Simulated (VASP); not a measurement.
Method: PBE GGA, VASP's PBE PAW potentials (set 64) (plane waves; VASP).

VASP input:

INCAR:
```
! general
SYSTEM   =  CrO2
PREC     =  Accurate
ENCUT    =  400   ! plane-wave cut-off (eV)
LREAL    =  .FALSE.   ! projection in real space or not
LASPH    =  .TRUE.   ! aspherical one-centre terms

! electronic loop
EDIFF    =  1E-6   ! SCF stop (eV)
NELM     =  100   ! most electronic steps
ALGO     =  Normal   ! blocked Davidson
LMAXMIX  =  4   ! l cut-off of mixed one-centre charges

! smearing
ISMEAR   =  -1   ! Fermi-Dirac
SIGMA    =  0.136   ! width (eV)

! functional
GGA      =  PE   ! PBE

! spin
ISPIN    =  2

! ions
ISIF     =  2   ! forces and stress, cell fixed

! output
LWAVE    =  .FALSE.
LCHARG   =  .FALSE.
LORBIT   =  11   ! lm-projected
```

**POSCAR**
```
CrO2
8.6861040
  0.5000000000   0.0000000000   0.0000000000
  0.0000000000   0.5000000000   0.0000000000
  0.0000000000   0.0000000000   0.3304337595
Cr O
2 4
Cartesian
  0.0000000000   0.0000000000   0.1652168797
  0.2500000000   0.2500000000   0.0000000000
  0.0986300000   0.0986300000   0.0000000000
  0.4013700000   0.4013700000   0.0000000000
  0.1513700000   0.3486300000   0.1652168797
  0.3486300000   0.1513700000   0.1652168797
```

### KPOINTS
```
Automatic mesh
0
Gamma
5 5 7
0 0 0
```

POTCAR, in this order: Cr_pv O (PBE.64 set). Program: vasp_std. The INCAR's line for the spin-polarised start is left out here.

At this cut-off the stress carries a Pulay error, which pulls relaxed volumes low. The run has a spin-polarised start. Other spin orders were not tried in this run.

**Question.** Predict the energy per atom (σ→0), cell moment, pressure, largest force, band gap (on the k-mesh).

**Answer.** 
| Property | Value |
|---|---|
| energy per atom (σ→0) | -8.371 eV/atom |
| cell moment | 3.99 μB |
| band gap (on the k-mesh) | none (metal, semimetal or under 0.01 eV) |
| pressure | 10.38 GPa |
| largest force | 0.090 eV/Å |

File OSZICAR:
```
...
DAV:  10    -0.502808973444E+02   -0.88123E-02   -0.18441E-01  3340   0.369E+00    0.137E+00
DAV:  11    -0.502820980542E+02   -0.12007E-02   -0.19997E-02  3825   0.109E+00    0.601E-01
DAV:  12    -0.502801452097E+02    0.19528E-02   -0.68780E-03  3782   0.934E-01    0.205E-01
DAV:  13    -0.502801858726E+02   -0.40663E-04   -0.76597E-04  3805   0.253E-01    0.914E-02
DAV:  14    -0.502801650481E+02    0.20824E-04   -0.16028E-04  3672   0.965E-02    0.423E-02
DAV:  15    -0.502801686092E+02   -0.35611E-05   -0.16301E-05  3675   0.342E-02    0.209E-02
DAV:  16    -0.502801681123E+02    0.49687E-06   -0.30642E-06  2790   0.154E-02
   1 F= -.50280168E+02 E0= -.50224473E+02  d E =-.111390E+00  mag=     3.9939
```

The structure is the rutile-type CrO2 entry of a computed database with its cell scaled, and it is compressed at this level, as the positive pressure shows; how this phase stands against other phases isn't given here. The cell was not relaxed at this level. The k-mesh is coarse (spacing up to 0.31 per Å, 2π included), so the numbers may not be converged in it.
